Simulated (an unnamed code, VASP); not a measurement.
**Cross-check of BeH2 between VASP and the unnamed code**

Wanted: the spread between two codes on one cell, functional and k mesh. The cell is generated by rule, not measured, and may not be a known phase. The cell is taken from a series of runs on this material, whose earlier steps may have relaxed, scaled, displaced or heated it; both programs get it as it stands.

Method: plane waves, with VASP 6.6.1 beside it; PBEsol, in the unnamed code.

The structure was built from a prototype and need not be the compound's stable phase.

## (1) Set-up

The structure is cubic, space group Fm-3m (No. 225). Conventional cell: a = 3.937 Å, b = 3.937 Å, c = 3.937 Å, α = 90.00°, β = 90.00°, γ = 90.00°. Be has 8 H at 1.70 Å nearest. Nearest to H lie 4 Be at 1.70 Å. Farther neighbours are not listed.

## (2) VASP: relaxation of cell and atoms, PBEsol

The relaxed volume is the usual yardstick between codes: in a stiff, nearly cubic crystal its relative difference is about their pressure difference at one cell divided by the bulk modulus.

Lines of VASP's logs that name or quote its potential files are left out.

The input, INCAR:

```
SYSTEM = BeH2
PREC = Accurate
ENCUT = 600
EDIFF = 1E-07
NELM = 120
ISMEAR = 0
SIGMA = 0.1
LREAL = .FALSE.
ALGO = Normal
GGA = PS
NBANDS = 8
LORBIT = 11
LWAVE = .FALSE.
LCHARG = .FALSE.
ISIF = 3
IBRION = 2
NSW = 80
EDIFFG = -0.005
LASPH = .TRUE.
GGA_COMPAT = .FALSE.
NELMIN = 4
KPAR = 2
```

The input, POSCAR:

```
BeH2
1.0
    0.0000000000      1.9685900000      1.9685900000
    1.9685900000      0.0000000000      1.9685900000
    1.9685900000      1.9685900000      0.0000000000
Be H
1 2
Direct
    0.0000000000      0.0000000000      0.0000000000
    0.2500000000      0.2500000000      0.2500000000
    0.7500000000      0.7500000000      0.7500000000
```

The input, KPOINTS:

```
Automatic mesh
0
Gamma
16 16 16
0 0 0
```

The projector-augmented-wave data sets are Be and H (PBE family, release 64).

Started as:

```bash
mpirun -np 2 vasp_std
```

Numbers of over 12 decimals in the logs are rounded to 6 here.

What it wrote:

```text
[banner, memory and clock lines left out]
running    2 mpi-ranks, on    1 nodes
 distrk:  each k-point on    1 cores,    2 groups
 distr:  one band on    1 cores,    1 groups

 POSCAR found type information on POSCAR BeH
 POSCAR found :  2 types and       3 ions
|                                                                             |
|               ----> ADVICE to this user running VASP <----                  |
|                                                                             |
|     You enforced a specific xc type in the INCAR file but a different       |
|     [... a line on the potential file left out ...]
|     I HOPE YOU KNOW WHAT YOU ARE DOING!                                     |
|                                                                             |

 LDA part: xc-table for (Slater+PW92), standard interpolation
 POSCAR, INCAR and KPOINTS ok, starting setup
 FFT: planning ... GRIDC
 FFT: planning ... GRID_SOFT
 FFT: planning ... GRID
 WAVECAR not read
 entering main loop
       N       E                     dE             d eps       ncg     rms          rms(c)
DAV:   1    -0.481076787292E+01   -0.48108E+01   -0.22710E+03  2392   0.469E+02
DAV:   2    -0.958861741907E+01   -0.47778E+01   -0.45568E+01  3464   0.526E+01
DAV:   3    -0.962128034937E+01   -0.32663E-01   -0.32660E-01  2560   0.420E+00
DAV:   4    -0.962128802407E+01   -0.76747E-05   -0.76747E-05  3728   0.755E-02
DAV:   5    -0.962128802488E+01   -0.81322E-09   -0.73948E-09  2560   0.315E-04    0.316E+00
DAV:   6    -0.946322605940E+01    0.15806E+00   -0.92530E-02  2624   0.133E+00    0.168E+00
DAV:   7    -0.940324075867E+01    0.59985E-01   -0.12640E-01  2576   0.167E+00    0.197E-01
DAV:   8    -0.940351186114E+01   -0.27110E-03   -0.20577E-03  2624   0.315E-01    0.892E-02
DAV:   9    -0.940332983309E+01    0.18203E-03   -0.32493E-04  2680   0.795E-02    0.844E-03
DAV:  10    -0.940333006174E+01   -0.22865E-06   -0.58984E-06  3080   0.185E-02    0.198E-03
DAV:  11    -0.940333024602E+01   -0.18428E-06   -0.57780E-08  2736   0.180E-03    0.270E-04
DAV:  12    -0.940333023611E+01    0.99116E-08   -0.19274E-09  1512   0.328E-04
   1 F= -.94033302E+01 E0= -.94021439E+01  d E =-.940333E+01
 curvature:   0.00 expect dE= 0.000E+00 dE for cont linesearch  0.000E+00
 trial: gam= 0.00000 g(F)=  0.302E-53 g(S)=  0.304E-04 ort = 0.000E+00 (trialstep = 0.100E+01)
 search vector abs. value=  0.304E-04
 bond charge predicted
       N       E                     dE             d eps       ncg     rms          rms(c)
DAV:   1    -0.940335438222E+01   -0.24136E-04   -0.48957E-05  2672   0.610E-02    0.498E-03
DAV:   2    -0.940335406623E+01    0.31599E-06   -0.12241E-07  2944   0.228E-03    0.277E-03
DAV:   3    -0.940335384708E+01    0.21915E-06   -0.12276E-07  1792   0.196E-03    0.264E-04
DAV:   4    -0.940335382829E+01    0.18795E-07   -0.32738E-09  1240   0.360E-04
   2 F= -.94033538E+01 E0= -.94021688E+01  d E =-.235922E-04
 trial-energy change:   -0.000024  1 .order   -0.000024   -0.000030   -0.000017
 step:   2.3111(harm=  2.3111)  dis= 0.00000  next Energy=    -9.403365 (dE=-0.352E-04)
 reached required accuracy - stopping structural energy minimisation
```

Hardware: 2 MPI ranks of Intel Xeon Platinum 8375C at 2.90GHz (Ice Lake), shared host.

Parts of OUTCAR (step 2):

```text
ion  position               nearest neighbor table
   1  0.000  0.000  0.000-
   2  0.250  0.250  0.250-
   3  0.750  0.750  0.750-

  LATTYP: Found a face centered cubic cell.
 ALAT       =     3.9371800000

 Subroutine GETGRP returns: Found 48 space group operations
 (whereof 48 operations were pure point group operations)

The static configuration has the point symmetry O_h .

 Found    145 irreducible k-points:

   k-points           NKPTS =    145   k-points in BZ     NKDIM =    145   number of bands    NBANDS=      8

   dimension x,y,z NGX =    24 NGY =   24 NGZ =   24
   dimension x,y,z NGXF=    48 NGYF=   48 NGZF=   48

   ENCUT  =  600.0 eV  44.10 Ry    6.64 a.u.   5.56  5.56  5.56*2*pi/ulx,y,z

   NELECT =       4.0000    total number of electrons

 k-points in reciprocal lattice and weights: Automatic mesh
   0.00000000  0.00000000  0.00000000       0.000
   0.06250000  0.00000000  0.00000000       0.002
   0.12500000  0.00000000  0.00000000       0.002
   0.18750000  0.00000000  0.00000000       0.002
   0.25000000  0.00000000  0.00000000       0.002
   0.31250000  0.00000000  0.00000000       0.002
   0.37500000  0.00000000  0.00000000       0.002
   0.43750000  0.00000000  0.00000000       0.002
   0.50000000  0.00000000  0.00000000       0.001
[...]
-0.31250000  0.50000000  0.18750000       0.003
  -0.25000000  0.50000000  0.25000000       0.001

 average (electrostatic) potential at core
       1 -36.3227       2 -32.1817       3 -32.1817

 E-fermi :   5.3552

 k-point     1 :       0.0000    0.0000    0.0000
  band No.  band energies     occupation
      1      -8.6740      2.00000
      2       9.5081      0.00000
      3      14.8387      0.00000
      4      14.8387      0.00000
      5      14.8387      0.00000
      6      20.3734      0.00000
    ...

 k-point     2 :       0.0625    0.0000    0.0000
  band No.  band energies     occupation
      1      -8.5809      2.00000
      2       9.1987      0.00000
      3      14.2369      0.00000
      4      14.6745      0.00000
      5      14.6745      0.00000
      6      20.6505      0.00000
    ...

 k-point     3 :       0.1250    0.0000    0.0000
  band No.  band energies     occupation
      1      -8.3015      2.00000
      2       8.1615      0.00000
      3      13.4862      0.00000
      4      14.2815      0.00000
      5      14.2815      0.00000
      6      21.2894      0.00000
    ...

  Total        0.0142496      0.0142496      0.0142496      0.0000000      0.0000000     -0.0000000
  in kB        1.4944810      1.4944810      1.4944810      0.0000000      0.0000000     -0.0000000
  external PRESSURE =       1.4944810 kB  Pullay stress =       0.0000000 kB

  energy-cutoff  :      600.00
  volume of cell :       15.28
      direct lattice vectors                 reciprocal lattice vectors
    -0.000000000  1.969385162  1.969385162    -0.253886345  0.253886345  0.253886345
     1.969385162  0.000000000  1.969385162     0.253886345 -0.253886345  0.253886345
     1.969385162  1.969385162 -0.000000000     0.253886345  0.253886345 -0.253886345

 POSITION                                       TOTAL-FORCE (eV/Angst)
 -----------------------------------------------------------------------------------
      3.93877      1.96939      1.96939        -0.000000      0.000000      0.000000
      0.98469      0.98469      0.98469         0.000000      0.000000      0.000000
      2.95408      2.95408      2.95408        -0.000000     -0.000000     -0.000000
 -----------------------------------------------------------------------------------
    total drift:                                0.000000      0.000000     -0.000000

  FREE ENERGIE OF THE ION-ELECTRON SYSTEM (eV)
  ---------------------------------------------------
  free  energy   TOTEN  =        -9.4033538283 eV

  energy  without entropy=       -9.4009838338  energy(sigma->0) =       -9.40216883

 reached required accuracy - stopping structural energy minimisation

 total charge
# of ion       s       p       d       tot
------------------------------------------
    1        0.335   0.559   0.000   0.894
    2        0.556   0.017   0.000   0.573
    3        0.556   0.017   0.000   0.573
--------------------------------------------------
tot          1.447   0.593   0.000   2.039

[... 3 further parts left out ...]
```

## (3) the unnamed code: relaxation of cell and atoms, PBEsol

The unnamed code runs on its default PAW (the set named soft_2) files.

The same cell, functional, mesh and smearing now go to the unnamed code, which takes its cutoff from its data sets.

The input, input.yaml:

```yaml
crystal:
  lattice:
    - [0.0, 1.9685901476, 1.9685901476]
    - [1.9685901476, 0.0, 1.9685901476]
    - [1.9685901476, 1.9685901476, 0.0]
  atoms:
    - { symbol: Be, position: [0.0, 0.0, 0.0] }
    - { symbol: H, position: [0.25, 0.25, 0.25] }
    - { symbol: H, position: [0.75, 0.75, 0.75] }
kpoints:
  mp_grid: { grid: [16, 16, 16] }
hamiltonian:
  xc: pbesol
scf:
  occupations: { method: gaussian, width: 0.1 }
output:
  forces: true
  stress: true
  eigenvalues: true
  write_density: true
  write_potential: true
  elf: true
  volumetric_format: npy
relax:
  adjacent_minimum: "off"
  f_tol: 0.005
  max_steps: 80
  cell: { stress_tol: 0.05 }
```

Started as:

```bash
dft run input.yaml --threads 4 --pin off --max-ram 7168MiB --backend cpu --events-out ev --progress --plain --runs-dir out
```

What it wrote:

```text
Engine: dft, aarch64-unknown-linux-gnu
Pseudopotentials: kind: paw
Pseudopotential: Be, paw, valence charge 2, recommended cutoff 420 eV (normal), Be.paw
Pseudopotential: H, paw, valence charge 1, recommended cutoff 420 eV (normal), H.paw
Functional definition: PBEsol
  exchange = pbesol_x
  correlation = pbesol_c
Crystal: 3 atoms, lattice volume = 15.258 Å³
Basis set: ecut = 420 eV, 307 PW (Γ), exchange–correlation on 40×40×40 points (8 copies of the dense FFT grid, shifted against one another)
Bands: 6, of which v1, the nominal top of the filled ones, is band 2 counted from 1 (1 counted from 0)
Symmetry: 48 space group operations
Space group: Fm-3m (ITA 225), of the structure as read, at distance tolerance 2.5e-5 Å
k-points: 145 of 4096
Non-local potential: Be, projectors of the file, l = 0: 2, l = 1: 2, l = 2: 1
Non-local potential: H, projectors of the file, l = 0: 2, l = 1: 1
PAW form: soft (Blöchl's): semilocal exchange-correlation on the pseudo side does not see the compensation charge
PAW frozen core: Be, regenerated for the run's functional, and the local potential with it (the file was generated under x = pbe(κ = 0.804, μ = 0.219515), c = pbe(β = 0.066725))
PAW one-centre angular grid: Be, 110 points (default); XC on 64 Gauss nodes
PAW one-centre angular grid: H, 110 points (default); XC on 64 Gauss nodes
Initial density: superposition of atomic densities (neutral atoms: chi_scale 0, normalization atom), corrected by the library's trained network
Initial wavefunctions: pseudopotential atomic-orbital guess
Functional: x = pbesol(κ = 0.804, μ = 0.123457), c = pbesol(β = 0.046)
SCF iter   1: F=—  HF=-120.455485 eV  |F-HF|=—  |Δ(HF+E_count)|=         —  Δρ=6.64e-3  dr2=4.82e-3  ethr=1.77e-3  ⟨swp⟩=5.1  Hψ=7577  notcnv=0
preconditioner: auto → none  [metal: Δε(μ)=0.015 eV  Ē_g=14.037 eV  σ=0.100 eV  W_gap=0.09  n_scr=0 (ndim 8)  ℏωp=19.0 eV  f_vac=0.000  D(μ)=0.47/eV (n_scr^D=0)]
SCF iter   2: F=—  HF=-120.455254 eV  |F-HF|=—  |Δ(HF+E_count)|=   2.31e-4  Δρ=2.81e-3  dr2=9.39e-4  ethr=1.21e-4  ⟨swp⟩=1.0  Hψ=2030  notcnv=0
SCF iter   3: F=—  HF=-120.455224 eV  |F-HF|=—  |Δ(HF+E_count)|=   3.01e-5  Δρ=1.05e-4  dr2=1.31e-6  ethr=2.35e-5  ⟨swp⟩=1.0  Hψ=852  notcnv=0
SCF iter   4: F=—  HF=-120.455235 eV  |F-HF|=—  |Δ(HF+E_count)|=   1.15e-5  Δρ=1.47e-5  dr2=2.72e-8  ethr=3.27e-8  ⟨swp⟩=2.1  Hψ=1120  notcnv=0
iter 5 did not close the SCF: its close was put off for the readings that it lacked (scf_convergence_deferred on its scf_iter line)
SCF iter   5: F=-120.455235 eV  HF=-120.455235 eV  |F-HF|=2.76e-10  |Δ(HF+E_count)|=   1.45e-8  Δρ=3.16e-6  dr2=8.00e-10  ethr=6.80e-10  ⟨swp⟩=2.0  Hψ=1137  notcnv=0
SCF iter   6: F=-120.455235 eV  HF=-120.455235 eV  |F-HF|=1.76e-12  |Δ(HF+E_count)|=  2.03e-10  Δρ=3.26e-7  dr2=7.64e-12  ethr=2.00e-11  ⟨swp⟩=4.3  Hψ=3241  notcnv=0
SCF 1 converged in 6 iterations: F = -120.455235 eV  dr2 = 7.64e-12
  greatest PAW one-centre occupation: 0.341 electrons in one spin orbital (limit 2), on the H atom at site 2 (counted from 0), in its partial waves of l = 0
relax step   1: F+E_penalty+E_count = -120.45523513 eV  Δ(F+E_penalty+E_count) = +0.000e0 eV  max|allowed force component| = 1.687e-19 eV/Å  Δτ_max = 0.0000 Å  P = +0.116 GPa  Ω = 15.258 Å³  (6 SCF iters, accepted)
[...]
relax step   2: F+E_penalty+E_count = -120.45522294 eV  Δ(F+E_penalty+E_count) = +1.219e-5 eV  max|allowed force component| = 4.819e-19 eV/Å  Δτ_max = 0.0000 Å  P = +0.039 GPa  Ω = 15.270 Å³  energy of the carried Pulay correction = -1.813e-5 eV  (3 SCF iters, dr2 threshold 3.34e-8 eV, accepted)
[...]
relax step   3: F+E_penalty+E_count = -120.45524457 eV  Δ(F+E_penalty+E_count) = -2.163e-5 eV  max|allowed force component| = 6.746e-19 eV/Å  Δτ_max = 0.0000 Å  P = +0.040 GPa  Ω = 15.270 Å³  stress off target by 4.04e-2 GPa  SCF on the basis re-selected at this cell (its energy is not comparable with the rows above)  (3 SCF iters)
basis re-selected at this cell: Δ(F+E_penalty+E_count) = -2.163e-5 eV, ΔP = +0.001 GPa vs the last step (what re-selecting the basis moved, of the pressure what is left beyond the Pulay correction that the steps carried, after the strain that the cell walked since its last selection, with what the two solves' SCF thresholds leave and, on support functions, any second-order correction that the steps lacked; it is no m [...]
SCF converged after 3 iterations
Free energy (F): -120.455245 eV
Harris-Foulkes:  -120.455245 eV  (|F-HF|=9.09e-13)
Internal energy: -120.452878 eV  (E = F + TS)
E sigma→0 (E₀):  -120.454061 eV
Entropy (-TS):   -0.002366 eV (-0.789 meV/atom)
Fermi energy:    6.242408 eV
--- Per-component energies (eV) ---
  E_band       = -1.967258
  E_kinetic    = 47.729867
  E_local      = -17.119747  (includes V_loc(G=0)·N_el)
  E_nonlocal   = 6.715974
  E_hartree    = 3.591695
  E_xc         = -37.470089
  E_vxc        = -44.168196  (∫ρ·V_xc dr)
  E_paw        = -57.902853  (= ΣΔE_a)
  E_vpaw       = -2.306269  (= ΣTr[D̂ρ^β])
  E_aug_tail   = -0.002277  (compensation charges beyond the density's cutoff)
  E_ewald      = -66.004979
  E_core_change = 0.009531  (= ΣΔE_core)
  E_smearing   = -0.002366  (= −TS)
  E_closure    = 0.000000  (closes the sum)
  Σ components = -120.455245   (vs F -120.455245, Δ=0.00e0)
--- Forces (eV/Å), atoms counted from 1 ---
  atom   1  Be    -0.00000000     0.00000000     0.00000000
  atom   2  H      0.00000000     0.00000000     0.00000000
  atom   3  H     -0.00000000    -0.00000000     0.00000000
  max |Σ_I F_I| component: 1.45e-19 eV/Å
--- Stress (GPa, compression-positive) ---
        0.040442       0.000000       0.000000
        0.000000       0.040442       0.000000
        0.000000       0.000000       0.040442
  P = ⅓ Tr σ = 0.0404 GPa (0.404 kbar)
--- Band table (eV; the first three rows and the last of 145) ---
  k-point 0: bands = ["-7.7875", "10.3973", "15.7188", "15.7188", "15.7188", "21.2544"]
  k-point 1: bands = ["-7.6946", "10.0890", "15.1179", "15.5548", "15.5548", "21.5318"]
  k-point 2: bands = ["-7.4152", "9.0511", "14.3687", "15.1625", "15.1625", "22.1696"]
  k-point 144: bands = ["0.0479", "0.0479", "6.0383", "7.4287", "18.3076", "18.3076"]
--- Relaxed structure (2 steps of the walk, 2 accepted, 1 SCFs on fresh bases) ---
  F+E_penalty+E_count = -120.45524457 eV   max|allowed force component| = 6.746e-19 eV/Å   (the final SCF, on the basis selected at the relaxed cell)
  cell:  # Å, volume = 15.2702 Å³
    - [0, 1.969119, 1.969119]
    - [1.969119, 0, 1.969119]
    - [1.969119, 1.969119, 0]
  atoms:
    - { symbol: Be, position: [0, 0, 0] }
    - { symbol: H, position: [0.25, 0.25, 0.25] }
    - { symbol: H, position: [0.75, 0.75, 0.75] }
```

Wall time 1 s (4 threads of Arm Neoverse V2, shared host).

## (4) Comparison

Known differences besides the potentials themselves: the cutoff is 420 eV in the unnamed code and 600 eV in VASP; the unnamed code makes its cores anew for this functional, VASP keeps those of its PBE data sets; the unnamed code adds a Pulay correction to the stress that steers its cell, VASP none. Total energies have different zeros and are not compared.

Both answers:

```tsv
quantity	unnamed code	VASP	difference
volume (Å³)	15.27	15.28	-0.04 %
edge a after relaxation, in the typed setting (Å)	2.785	2.785	-0.01 %
```

## (5) Summary of results

| Quantity | Value |
| --- | --- |
| difference in volume (relaxation of cell and atoms, PBEsol) | -0.041 % |

**Reading.** The difference in volume is -0.041 % (relaxation of cell and atoms, PBEsol), within the 1.2 % picked in this series as the mark of a large difference, as far as the stopping tolerances let one tell. 1 further pair of this series is not shown here. Such differences can come from data sets, numerical settings and the points named under the comparisons, not from the functional's error against experiment.

[Lines on the potential files, build, host, timing and source positions are cut from VASP's logs without a mark.]

[Logs are printed without paths, hosts, clocks, repeated set-up lines and the standing remarks that a program may print on its own settings, such as how far it seeks lower states.]

[Hosts, paths, dates, database ids (printed as entryN), source tags and the programs' standing remarks are cut or masked in the printed files.]

[VASP runs that did not converge can be left out without a line of their own.]
